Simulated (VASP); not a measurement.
Consider the following.

```
GaSb
1.0
    4.31712     0.00000     0.00000
   -2.15856     3.73873     0.00000
    0.00000     0.00000     7.12608
Ga Sb
2 2
Direct
  0.66667   0.33333   0.50063
  0.33333   0.66667   0.00063
  0.66667   0.33333   0.87427
  0.33333   0.66667   0.37427
```

Computed with r2SCAN meta-GGA, VASP's PBE PAW potentials (set 64) (plane waves; VASP 6.6.1). Run with 400 eV cut-off, 7×7×4 Γ-centred mesh, tetrahedra with Blöchl corrections, potentials Ga_d Sb.

Question: The job: GaSb (space group P6_3mc), 4 atoms, r2SCAN, static run followed by bands along nine high-symmetry lines (six k-points each), 400 eV, 7×7×4 Γ-centred mesh. Roughly how much core time does it take on a busy server core?

Answer: About 8 core-minutes (one run on a shared machine, a rough figure). It had 24 irreducible k-points on the mesh besides those on the lines, 22 bands, up to 2106 plane waves and 25 electronic steps.

The structure comes from a computed database's GaSb entry (P6_3mc); how it stands against other phases isn't given here. It was relaxed first.
